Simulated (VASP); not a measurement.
Given:

```xyz
2
Lattice="0.0000 3.1487 3.1487 3.1487 0.0000 3.1487 3.1487 3.1487 0.0000" Properties=species:S:1:pos:R:3 pbc="T T T"
Hg     0.0000     0.0000     0.0000
Se     1.5743     1.5743     1.5743
```

These are RPBE GGA, VASP's PBE PAW potentials (set 64) (plane waves; VASP) values and carry that method's errors. Numerical set-up: 520 eV cut-off, 10×10×10 Γ-centred mesh, first-order Methfessel-Paxton smearing of 0.10 eV, potentials Hg Se.

Question: Give the stress tensor in GPa (positive for a compressed cell).

Answer: 
```
1.20  0.00  0.00
0.00  1.20  0.00
0.00  0.00  1.20
```
The pressure is its mean diagonal, 1.20 GPa.

The compound is HgSe in the zinc blende structure. This cell is one point of a volume scan, at 0.97 of the reference volume.
